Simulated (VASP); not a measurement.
Method: PBEsol GGA, VASP's PBE PAW potentials (set 64) (plane waves; VASP).

A VASP calculation is set up with these files.

File KPOINTS:
```
Automatic mesh
0
Gamma
10 10 10
0 0 0
```

**POSCAR**
```
BP
1.0
  0.0000000000   2.2207340112   2.2207340112
  2.2207340112   0.0000000000   2.2207340112
  2.2207340112   2.2207340112   0.0000000000
B P
1 1
Cartesian
  0.0000000000   0.0000000000   0.0000000000
  1.1103670056   1.1103670056   1.1103670056
```

### INCAR
```
! general
SYSTEM  = BP
PREC    = Accurate
ENCUT   = 620
LREAL   = .FALSE.
LASPH   = .TRUE.

! electronic loop
EDIFF   = 1E-6
NELM    = 100
ALGO    = Normal

! smearing
ISMEAR  = 0
SIGMA   = 0.05

! functional
GGA     = PS

! ions
IBRION  = 2
NSW     = 40
ISIF    = 3
EDIFFG  = -0.02
PSTRESS = 100

! output
LWAVE   = .FALSE.
LCHARG  = .FALSE.
```

POTCAR, in this order: B P (PBE.64 set). Program: vasp_std.

Task: What does the run give for the energy per atom (σ→0), without the PV term?

Result: 
```yaml
energy per atom (σ→0): -6.820 eV/atom
```

OSZICAR:
```
...
DAV:   6    -0.137700432809E+02    0.72134E+00   -0.17549E+00   840   0.738E+00    0.415E+00
DAV:   7    -0.136492940839E+02    0.12075E+00   -0.34572E-01  1128   0.355E+00    0.127E+00
DAV:   8    -0.136391541696E+02    0.10140E-01   -0.29486E-02   840   0.119E+00    0.210E-01
DAV:   9    -0.136392694832E+02   -0.11531E-03   -0.47129E-04  1040   0.208E-01    0.119E-01
DAV:  10    -0.136393200945E+02   -0.50611E-04   -0.11472E-04   840   0.804E-02    0.202E-02
DAV:  11    -0.136393241800E+02   -0.40855E-05   -0.42104E-06  1072   0.187E-02    0.272E-02
DAV:  12    -0.136393244701E+02   -0.29006E-06   -0.12968E-06   440   0.714E-03
   1 F= -.12272197E+02 E0= -.12272197E+02  d E =-.122722E+02
```

The compound is BP in the zinc blende structure. It was relaxed first under an external pressure of 10 GPa. With PSTRESS set, F and E0 in the last line of OSZICAR include the PV term, so they give the enthalpy of the cell; the DAV lines give the energy without it.
